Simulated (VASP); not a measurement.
All values below come from PBE GGA, VASP's PBE PAW potentials (set 64) (plane waves; VASP 6.6.1).

Input for VASP

KPOINTS:
```
Automatic mesh
0
Gamma
5 6 1
0 0 0
```

POSCAR:
```
W16H
1
    6.3448992463     0.0000000000     0.0000000000
    3.1724496231     4.4865214264     0.0000000000
    0.0000000000     0.0000000000    20.7849381959
W H
16 1
Direct
  0.7500000000   0.5000000000   0.3421266142
  0.2500000000   0.5000000000   0.3421266142
  0.7500000000   0.0000000000   0.3432457863
  0.2500000000   0.0000000000   0.3428597306
  0.0001121220   0.0000000000   0.4468890494
  0.4998878780   0.0000000000   0.4468890494
  0.0002426467   0.4995147066   0.4468306608
  0.4997573533   0.5004852934   0.4468306608
  0.7500000000   0.5000000000   0.5552931324
  0.2500000000   0.5000000000   0.5552931324
  0.7500000000   0.0000000000   0.5545476663
  0.2500000000   0.0000000000   0.5554429661
  0.9943764676   0.0000000000   0.6605325345
  0.5056235324   0.0000000000   0.6605325345
  0.9966416858   0.5067166284   0.6596290068
  0.5033583142   0.4932833716   0.6596290068
  0.2500000000   0.0000000000   0.7131088548
```

### INCAR
```
ALGO = Normal
DIPOL = 0.5 0.5 0.5
EDIFF = 1E-6
ENCUT = 400
GGA = PE
IDIPOL = 3
ISMEAR = 1
LASPH = .TRUE.
LCHARG = .FALSE.
LDIPOL = .TRUE.
LMAXMIX = 6
LORBIT = 11
LREAL = .FALSE.
LVHAR = .TRUE.
LWAVE = .FALSE.
NELM = 100
NELMIN = 4
PREC = Normal
SIGMA = 0.1
SYSTEM = W16H
```

POTCAR, in this order: W H (PBE.64 set). Program: vasp_std. Read from the step before: WAVECAR.

The run wrote:

### OSZICAR
```
       N       E                     dE             d eps       ncg     rms          rms(c)
DAV:   1    -0.200581727496E+03   -0.20058E+03   -0.15238E-02  3576   0.351E-01    0.223E-01
DAV:   2    -0.200901595511E+03   -0.31987E+00   -0.16989E+00  3632   0.405E+00    0.212E+00
DAV:   3    -0.200575328792E+03    0.32627E+00   -0.11302E+00  3616   0.357E+00    0.176E-01
DAV:   4    -0.200578475881E+03   -0.31471E-02   -0.32680E-02  2880   0.492E-01    0.441E-02
DAV:   5    -0.200578588815E+03   -0.11293E-03   -0.22530E-03  3040   0.132E-01    0.219E-02
DAV:   6    -0.200578593098E+03   -0.42834E-05   -0.29376E-04  2784   0.568E-02    0.147E-02
DAV:   7    -0.200578592665E+03    0.43391E-06   -0.38380E-05  3040   0.198E-02    0.149E-02
DAV:   8    -0.200578592471E+03    0.19391E-06   -0.29835E-06  1696   0.636E-03
   1 F= -.20057859E+03 E0= -.20057890E+03  d E =0.917057E-03
```

### OUTCAR
```
------------------------ aborting loop because EDIFF is reached ----------------------------------------
  FORCE on cell =-STRESS in cart. coord.  units (eV):
  Direction    XX          YY          ZZ          XY          YZ          ZX
  --------------------------------------------------------------------------------------
  Total      -18.7591819    -12.2492646     -0.9985718      0.0000000      0.0000000     -0.0000000
  in kB      -50.7973742    -33.1693822     -2.7040000      0.0000000      0.0000000     -0.0000000
  external PRESSURE =     -28.8902521 kB  Pullay stress =       0.0000000 kB
  volume of cell :      591.67
      direct lattice vectors                 reciprocal lattice vectors
     6.344899246  0.000000000  0.000000000     0.157606916 -0.111444915  0.000000000
     3.172449623  4.486521426  0.000000000     0.000000000  0.222889830  0.000000000
     0.000000000  0.000000000 20.784938196     0.000000000  0.000000000  0.048111762
 POSITION                                       TOTAL-FORCE (eV/Angst)
 -----------------------------------------------------------------------------------
      6.34490      2.24326      7.11108         0.000000      0.000000      0.087408
      3.17245      2.24326      7.11108         0.000000      0.000000      0.087408
      4.75867      0.00000      7.13434         0.000000      0.000000      0.041822
      1.58622      0.00000      7.12632         0.000000      0.000000      0.045344
      0.00071      0.00000      9.28856         0.008654      0.000000     -0.102912
      3.17174      0.00000      9.28856        -0.008654      0.000000     -0.102912
      1.58622      2.24108      9.28735        -0.000000      0.009272     -0.083694
      4.75867      2.24544      9.28735         0.000000     -0.009272     -0.083694
      6.34490      2.24326     11.54173         0.000000      0.000000      0.152238
      3.17245      2.24326     11.54173         0.000000      0.000000      0.152238
      4.75867      0.00000     11.52624         0.000000      0.000000     -0.047072
      1.58622      0.00000     11.54485         0.000000      0.000000      0.013933
      6.30922      0.00000     13.72913         0.044435      0.000000     -0.042093
      3.20813      0.00000     13.72913        -0.044435      0.000000     -0.042093
      7.93112      2.27340     13.71035         0.000000     -0.173893      0.038983
      4.75867      2.21313     13.71035        -0.000000      0.173893      0.038983
      1.58622      0.00000     14.82192         0.000000      0.000000     -0.153888
 -----------------------------------------------------------------------------------
    total drift:                               -0.000001     -0.000001     -0.002987
  FREE ENERGIE OF THE ION-ELECTRON SYSTEM (eV)
  ---------------------------------------------------
  free  energy   TOTEN  =      -200.5785924707 eV

  energy  without entropy=     -200.5795095273  energy(sigma->0) =     -200.57889816

 total charge

# of ion       s       p       d       tot
------------------------------------------
    1        0.681   0.543   4.053   5.277
    2        0.681   0.543   4.053   5.277
    3        0.684   0.551   4.064   5.298
    4        0.683   0.548   4.061   5.292
    5        0.683   0.705   4.208   5.596
    6        0.683   0.705   4.208   5.596
    7        0.681   0.704   4.196   5.581
    8        0.681   0.704   4.196   5.581
    9        0.680   0.699   4.198   5.578
   10        0.680   0.699   4.198   5.578
   11        0.679   0.711   4.204   5.594
   12        0.677   0.695   4.181   5.553
   13        0.665   0.593   4.093   5.351
   14        0.665   0.593   4.093   5.351
   15        0.678   0.553   4.053   5.284
   16        0.678   0.553   4.053   5.284
   17        0.509   0.015   0.000   0.524
--------------------------------------------------
tot         11.368  10.115  66.113  87.596
```
(Selected blocks of OUTCAR.)

OUTCAR:
```
 val. band max:        0.7080464670   @ k =   0.4000  -0.0000   0.0000

 cond. band min:       0.7119540458   @ k =   0.2000   0.5000   0.0000


 Fermi energy:         0.7102936408

 k-point     1 :       0.0000    0.0000    0.0000
  band No.  band energies     occupation
      1      -8.4422      2.00000
      2      -7.1719      2.00000
      3      -6.0679      2.00000
      4      -5.4188      2.00000
      5      -5.2000      2.00000
      6      -5.1706      2.00000
      7      -5.1621      2.00000
      8      -5.1575      2.00000
      9      -5.1356      2.00000
     10      -4.8755      2.00000
     11      -4.7106      2.00000
     12      -4.4629      2.00000
     13      -4.0927      2.00000
     14      -4.0410      2.00000
     15      -4.0035      2.00000
     16      -3.9952      2.00000
     17      -3.8554      2.00000
     18      -3.4464      2.00000
     19      -2.9292      2.00000
     20      -2.7077      2.00000
     21      -2.6703      2.00000
     22      -2.6411      2.00000
     23      -2.6313      2.00000
     24      -2.5570      2.00000
     25      -2.4220      2.00000
     26      -2.1809      2.00000
     27      -2.1650      2.00000
     28      -2.1517      2.00000
     29      -2.0517      2.00000
     30      -1.6165      2.00000
     31      -1.4061      2.00000
     32      -1.1115      2.00000
     33      -0.9359      2.00000
     34      -0.8493      2.00000
     35      -0.6771      2.00000
     36      -0.6715      2.00000
     37      -0.6688      2.00000
     38      -0.6592      2.00000
     39      -0.6141      2.00000
     40      -0.4632      2.00000
     41      -0.2643      2.00000
     42      -0.1558      2.00000
     43       0.6067      2.05688
     44       1.2950     -0.00000
     45       1.3060     -0.00000
     46       1.3355     -0.00000
     47       1.3946     -0.00000
     48       1.4098     -0.00000
     49       1.4260     -0.00000
     50       1.4351     -0.00000
     51       1.7797     -0.00000
...
```

The run did not end as a converged relaxation.  Unless said otherwise, spin-orbit coupling is left out, though it shifts the bands of the heavy elements here.

The cell is a thin slab with vacuum, built from W (bcc): (110) face, H adsorbed.
